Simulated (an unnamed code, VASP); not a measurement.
# HW6N5 (H on WN(111)): VASP beside the unnamed code

Aim: how closely do two programs agree when they are given the same cell, functional and k mesh? The structure shown is the end of the VASP relaxation below.

Main program and level: unnamed code; plane waves, with VASP 6.6.1 beside it; single point at PBEsol.

In doubt: too few empty bands were carried, so the values of those runs are not to be relied on.

## (1) Set-up

The cell holds 12 atoms: 6 W, 5 N and 1 H. Its edges and angles: a = 3.062 Å, b = 3.062 Å, c = 29.500 Å, α = 90.0°, β = 90.0°, γ = 120.0°. It derives from WN. Vacuum lies along c.

Coordinates:

```xyz
12
Lattice="3.0618 0.0000 0.0000 -1.5309 2.6516 0.0000 0.0000 0.0000 29.4996" Properties=species:S:1:pos:R:3
W     0.0000    0.0000    8.2538
W     1.5309    0.8839   10.4036
W     0.0000    1.7677   12.9691
W     0.0000    0.0000   15.6097
W     1.5309    0.8839   18.0122
W     0.0000    1.7677   20.3041
N     0.0000    1.7677    9.2830
N     0.0000    0.0000   11.7107
N     1.5309    0.8839   14.3055
N     0.0000    1.7677   16.8259
N     0.0000    0.0000   19.2248
H     1.5309    0.8839   21.3450
```

## (2) VASP: relaxation, PBEsol

This run makes the geometry at which the two programs are then compared.

Lines of VASP's logs that name or quote its potential files are left out.

INCAR

```
SYSTEM = HW6N5
PREC = Normal
ENCUT = 400
EDIFF = 1E-05
NELM = 120
ISMEAR = 1
SIGMA = 0.1
LREAL = Auto
ALGO = Fast
GGA = PS
NBANDS = 68
LASPH = .TRUE.
LORBIT = 11
LWAVE = .FALSE.
LCHARG = .FALSE.
KPAR = 2
IBRION = 2
NSW = 80
ISIF = 2
EDIFFG = -0.04
POTIM = 0.4
MAXMIX = 40
IDIPOL = 3
LDIPOL = .TRUE.
DIPOL = 0.5 0.5 0.504
ISYM = 2
```

POSCAR

```
HW6N5
1.0
    3.0617723630      0.0000000000      0.0000000000
   -1.5308861810      2.6515726470      0.0000000000
    0.0000000000      0.0000000000     29.4996333280
W N H
6 5 1
Direct
    0.0000000000      0.0000000000      0.2711898110
    0.6666666670      0.3333333330      0.3559341420
    0.3333333330      0.6666666670      0.4406784720
    0.0000000000      0.0000000000      0.5254228020
    0.6666666670      0.3333333330      0.6101671320
    0.3333333330      0.6666666670      0.6949114620
    0.3333333330      0.6666666670      0.3135619770
    0.0000000000      0.0000000000      0.3983063070
    0.6666666670      0.3333333330      0.4830506370
    0.3333333330      0.6666666670      0.5677949670
    0.0000000000      0.0000000000      0.6525392970
    0.6666666670      0.3333333330      0.7288101890
```

KPOINTS

```
Automatic mesh
0
Gamma
12 12 1
0 0 0
```

Potentials, in the order of the species: W_sv, N and H (PBE family, release 64).

Started as:

```
$ mpirun -np 2 vasp_std
```

Numbers of over 12 decimals in the logs are rounded to 6 here.

The program printed:

```text
[banner, memory and clock lines left out]
running    2 mpi-ranks, on    1 nodes
 distrk:  each k-point on    1 cores,    2 groups
 distr:  one band on    1 cores,    1 groups

 POSCAR found type information on POSCAR W N H
 POSCAR found :  3 types and      12 ions
|                                                                             |
|               ----> ADVICE to this user running VASP <----                  |
|                                                                             |
|     You enforced a specific xc type in the INCAR file but a different       |
|     [... a line on the potential file left out ...]
|     I HOPE YOU KNOW WHAT YOU ARE DOING!                                     |
|                                                                             |

 LDA part: xc-table for (Slater+PW92), standard interpolation
 POSCAR, INCAR and KPOINTS ok, starting setup
 FFT: planning ... GRIDC
 FFT: planning ... GRID_SOFT
 FFT: planning ... GRID
 WAVECAR not read
 entering main loop
       N       E                     dE             d eps       ncg     rms          rms(c)
DAV:   1     0.128280555723E+04    0.12828E+04   -0.58628E+04  2872   0.139E+03
DAV:   2    -0.427462539006E+02   -0.13256E+04   -0.12891E+04  2920   0.478E+02
DAV:   3    -0.134328730710E+03   -0.91582E+02   -0.88921E+02  3124   0.127E+02
DAV:   4    -0.138901105969E+03   -0.45724E+01   -0.44353E+01  3344   0.255E+01
DAV:   5    -0.139093711011E+03   -0.19261E+00   -0.19026E+00  3440   0.482E+00    0.664E+01
RMM:   6    -0.124398483139E+03    0.14695E+02   -0.67002E+01  3069   0.256E+01    0.265E+01
RMM:   7    -0.125879191350E+03   -0.14807E+01   -0.12325E+01  3237   0.103E+01    0.103E+01
RMM:   8    -0.189915679042E+03   -0.64036E+02   -0.26021E+01  3375   0.962E+00    0.302E+01
RMM:   9    -0.151269094408E+03    0.38647E+02   -0.18440E+01  3433   0.820E+00    0.197E+01
RMM:  10    -0.125466845934E+03    0.25802E+02   -0.39451E+00  3136   0.540E+00    0.510E+00
RMM:  11    -0.124757685456E+03    0.70916E+00   -0.12666E+00  3405   0.315E+00    0.154E+00
RMM:  12    -0.124875040283E+03   -0.11735E+00   -0.53784E-01  3540   0.157E+00    0.215E+00
RMM:  13    -0.124714383941E+03    0.16066E+00   -0.11814E-01  3268   0.831E-01    0.699E-01
RMM:  14    -0.124716340886E+03   -0.19569E-02   -0.47708E-02  3516   0.419E-01    0.565E-01
[...]
RMM:  22    -0.124711297991E+03   -0.13336E-03   -0.51946E-04  1963   0.151E-02    0.183E-02
RMM:  23    -0.124711347305E+03   -0.49314E-04   -0.33324E-04  1592   0.999E-03    0.126E-02
RMM:  24    -0.124711399695E+03   -0.52390E-04   -0.23084E-04  1528   0.897E-03    0.619E-03
RMM:  25    -0.124711426936E+03   -0.27241E-04   -0.15321E-04  1240   0.615E-03    0.480E-03
RMM:  26    -0.124711446036E+03   -0.19100E-04   -0.10591E-04   954   0.490E-03    0.320E-03
RMM:  27    -0.124711456675E+03   -0.10639E-04   -0.70883E-05   786   0.409E-03    0.272E-03
RMM:  28    -0.124711468467E+03   -0.11792E-04   -0.51734E-05   937   0.412E-03    0.179E-03
RMM:  29    -0.124711473497E+03   -0.50301E-05   -0.35765E-05   835   0.367E-03
   1 F= -.12471147E+03 E0= -.12471004E+03  d E =-.124711E+03
[... from here on, the cycles between the ionic steps are left out ...]
   9 F= -.12494082E+03 E0= -.12493953E+03  d E =-.114326E+00
  10 F= -.12494308E+03 E0= -.12494116E+03  d E =-.116585E+00
  11 F= -.12495931E+03 E0= -.12495707E+03  d E =-.162384E-01
  12 F= -.12496069E+03 E0= -.12495845E+03  d E =-.176139E-01
  13 F= -.12497007E+03 E0= -.12496848E+03  d E =-.937798E-02
  14 F= -.12497251E+03 E0= -.12497121E+03  d E =-.118243E-01
  15 F= -.12497523E+03 E0= -.12497475E+03  d E =-.272018E-02
  16 F= -.12497528E+03 E0= -.12497469E+03  d E =-.276836E-02
 curvature:  -1.41 expect dE=-0.587E-03 dE for cont linesearch -0.274E-05
 trial: gam= 0.18041 g(F)=  0.417E-03 g(S)=  0.000E+00 ort = 0.732E-04 (trialstep = 0.261E+01)
 search vector abs. value=  0.533E-03
 bond charge predicted
       N       E                     dE             d eps       ncg     rms          rms(c)
DAV:   1    -0.124974419544E+03    0.85590E-03   -0.37292E-01  2644   0.360E+00    0.249E-01
RMM:   2    -0.124976096909E+03   -0.16774E-02   -0.17470E-02  3058   0.604E-01    0.183E-01
RMM:   3    -0.124976242438E+03   -0.14553E-03   -0.49209E-03  3132   0.229E-01    0.153E-01
RMM:   4    -0.124976100975E+03    0.14146E-03   -0.10904E-03  3036   0.119E-01    0.111E-01
RMM:   5    -0.124976115382E+03   -0.14407E-04   -0.96552E-04  3194   0.978E-02    0.468E-02
RMM:   6    -0.124976066957E+03    0.48425E-04   -0.21051E-04  3022   0.476E-02    0.289E-02
RMM:   7    -0.124976117250E+03   -0.50293E-04   -0.48567E-05  2409   0.236E-02    0.262E-02
RMM:   8    -0.124976114951E+03    0.22989E-05   -0.38132E-05  2224   0.181E-02
  17 F= -.12497611E+03 E0= -.12497542E+03  d E =-.832179E-03
 trial-energy change:   -0.000832  1 .order   -0.000813   -0.001122   -0.000505
 step:   4.7457(harm=  4.7457)  dis= 0.00878  next Energy=  -124.976303 (dE=-0.102E-02)
 reached required accuracy - stopping structural energy minimisation
```

From OUTCAR (step 2):

```text
ion  position               nearest neighbor table
   1  0.000  0.000  0.271-   7 2.17   7 2.17   7 2.17   2 3.06   2 3.06   2 3.06
   2  0.667  0.333  0.356-   8 2.16   7 2.16   7 2.16   8 2.16   8 2.16   7 2.17   3 3.06   3 3.06
                             3 3.06   1 3.06   1 3.06   1 3.06
   3  0.333  0.667  0.441-   8 2.16   9 2.16   9 2.16   8 2.16   8 2.16   9 2.17   4 3.06   2 3.06
                             2 3.06   4 3.06   4 3.06   2 3.06
   4  0.000  0.000  0.525-  10 2.16   9 2.16  10 2.16   9 2.16  10 2.16   9 2.16   3 3.06   5 3.06
                             3 3.06   5 3.06   3 3.06   5 3.06
   5  0.667  0.333  0.610-  11 2.16  10 2.16  10 2.16  11 2.16  11 2.16  10 2.17   4 3.06   6 3.06
                             6 3.06   4 3.06   4 3.06   6 3.06
   6  0.333  0.667  0.695-  12 2.03  12 2.03  12 2.03  11 2.16  11 2.16  11 2.16   5 3.06   5 3.06
                             5 3.06
   7  0.333  0.667  0.314-   2 2.16   2 2.16   2 2.17   1 2.17   1 2.17   1 2.17
   8  0.000  0.000  0.398-   2 2.16   3 2.16   2 2.16   3 2.16   2 2.16   3 2.16
   9  0.667  0.333  0.483-   4 2.16   3 2.16   3 2.16   4 2.16   4 2.16   3 2.17
  10  0.333  0.667  0.568-   4 2.16   5 2.16   5 2.16   4 2.16   4 2.16   5 2.17
  11  0.000  0.000  0.653-   5 2.16   6 2.16   5 2.16   6 2.16   5 2.16   6 2.16
  12  0.667  0.333  0.729-   6 2.03   6 2.03   6 2.03

  LATTYP: Found a hexagonal cell.
 ALAT       =     3.0617723630
 C/A-ratio  =     9.6348225245

 Subroutine GETGRP returns: Found  6 space group operations
 (whereof  6 operations were pure point group operations)

The static configuration has the point symmetry C_3v.

 Found     19 irreducible k-points:

   k-points           NKPTS =     19   k-points in BZ     NKDIM =     19   number of bands    NBANDS=     68

   dimension x,y,z NGX =    16 NGY =   16 NGZ =  144
   dimension x,y,z NGXF=    32 NGYF=   32 NGZF=  288

   ENCUT  =  400.0 eV  29.40 Ry    5.42 a.u.   4.99  4.99 48.11*2*pi/ulx,y,z

   NELECT =     110.0000    total number of electrons

 k-points in reciprocal lattice and weights: Automatic mesh
   0.00000000  0.00000000  0.00000000       0.007
   0.08333333  0.00000000  0.00000000       0.042
   0.16666667  0.00000000  0.00000000       0.042
   0.25000000  0.00000000  0.00000000       0.042
   0.33333333  0.00000000  0.00000000       0.042
   0.41666667 -0.00000000  0.00000000       0.042
   0.50000000  0.00000000  0.00000000       0.021
   0.08333333  0.08333333  0.00000000       0.042
   0.16666667  0.08333333  0.00000000       0.083
[...]
0.33333333  0.25000000  0.00000000       0.083
   0.33333333  0.33333333  0.00000000       0.014

 dipolmoment           0.000000      0.000000     -0.029405 electrons x Angstroem

 average (electrostatic) potential at core
       1 -68.7314       2 -69.5634       3 -69.2254       4 -69.3456       5 -69.6729
       6 -68.7682       7 -67.8115       8 -67.0964       9 -66.8435      10 -67.4052
      11 -67.4894      12 -32.8299

 E-fermi :   3.9287

 k-point     1 :       0.0000    0.0000    0.0000
  band No.  band energies     occupation
    ...
     59       3.3106      2.00000
     60       3.3107      2.00000
     61       3.9394      0.81882
     62       3.9446      0.73360
     63       3.9447      0.73304
     64       4.5473     -0.00000
     65       4.6326     -0.00000
     66       4.6327     -0.00000
     67       5.0639     -0.00000
     68       5.0639     -0.00000

 k-point     2 :       0.0833    0.0000    0.0000
  band No.  band energies     occupation
    ...
     57       3.0439      2.00000
     58       3.2515      2.00000
     59       3.4239      2.00000
     60       3.6508      2.00061
     61       3.8634      1.88475
     62       4.0328     -0.05779
     63       4.4413     -0.00000
     64       4.5618     -0.00000
     65       4.7375     -0.00000
     66       4.8708     -0.00000
    ...

 k-point     3 :       0.1667    0.0000    0.0000
  band No.  band energies     occupation
    ...
     55       2.9120      2.00000
     56       3.0702      2.00000
     57       3.3230      2.00000
     58       3.5327      2.00000
     59       3.7362      2.02027
     60       4.0709     -0.06186
     61       4.2404     -0.00010
     62       4.4212     -0.00000
     63       4.8857     -0.00000
     64       4.9332     -0.00000
    ...

  Total       -0.6219536     -0.6219536     -3.3445890     -0.0000000      0.0000000     -0.0000000
  in kB       -4.1607873     -4.1607873    -22.3748580     -0.0000000      0.0000000     -0.0000000
  external PRESSURE =     -10.2321442 kB  Pullay stress =       0.0000000 kB

  energy-cutoff  :      400.00
  volume of cell :      239.49
      direct lattice vectors                 reciprocal lattice vectors
     3.061772363  0.000000000  0.000000000     0.326608213  0.188567340  0.000000000
    -1.530886181  2.651572647  0.000000000     0.000000000  0.377134679  0.000000000
     0.000000000  0.000000000 29.499633328     0.000000000  0.000000000  0.033898726

 POSITION                                       TOTAL-FORCE (eV/Angst)
 -----------------------------------------------------------------------------------
      0.00000      0.00000      8.25380        -0.000000     -0.000000      0.008304
      1.53089      0.88386     10.40363         0.000000     -0.000000      0.036813
     -0.00000      1.76772     12.96914        -0.000000     -0.000000     -0.007260
      0.00000      0.00000     15.60973        -0.000000     -0.000000      0.005970
      1.53089      0.88386     18.01222         0.000000      0.000000     -0.035745
     -0.00000      1.76772     20.30412         0.000000     -0.000000     -0.002672
     -0.00000      1.76772      9.28305         0.000000      0.000000      0.022902
      1.53089      2.65157     11.71068        -0.000000     -0.000000      0.019773
      1.53089      0.88386     14.30546        -0.000000     -0.000000      0.003099
     -0.00000      1.76772     16.82590        -0.000000     -0.000000     -0.007792
     -0.00000      0.00000     19.22483        -0.000000     -0.000000     -0.031971
      1.53089      0.88386     21.34505        -0.000000     -0.000000     -0.011419
 -----------------------------------------------------------------------------------
    total drift:                               -0.000002     -0.000008      0.040190

  FREE ENERGIE OF THE ION-ELECTRON SYSTEM (eV)
  ---------------------------------------------------
  free  energy   TOTEN  =      -124.9761149510 eV

  energy  without entropy=     -124.9740243980  energy(sigma->0) =     -124.97541810

 reached required accuracy - stopping structural energy minimisation

 vacuum level on the upper side and lower side of the slab         8.611         9.206

 total charge
# of ion       s       p       d       tot
------------------------------------------
    1        2.331   6.301   3.441  12.073
    2        2.289   6.338   3.530  12.157
    3        2.275   6.278   3.441  11.994
    4        2.279   6.298   3.471  12.048
    5        2.285   6.339   3.502  12.126
    6        2.278   6.295   3.520  12.093
    7        1.253   2.524   0.000   3.776
    8        1.231   2.460   0.000   3.691
    9        1.228   2.443   0.000   3.671
   10        1.233   2.500   0.000   3.732
   11        1.236   2.519   0.000   3.755
   12        0.505   0.015   0.000   0.520
--------------------------------------------------
tot         20.421  50.310  20.905  91.636

[... 3 further parts left out ...]
```

This run has no spin polarisation, so a moment on W, if there is one, isn't seen.

(Part 1 of 2 ends here.)

[Lines on the potential files, build, host, timing and source positions are cut from VASP's logs without a mark.]

[Logs are printed without paths, hosts, clocks, repeated set-up lines and the standing remarks that a program may print on its own settings, such as how far it seeks lower states.]

[Hosts, paths, dates, database ids (printed as entryN), source tags and the programs' standing remarks are cut or masked in the printed files.]

[The remark on too few empty bands rests on warnings of the unnamed-code runs; the VASP runs of these pairs gave none.]
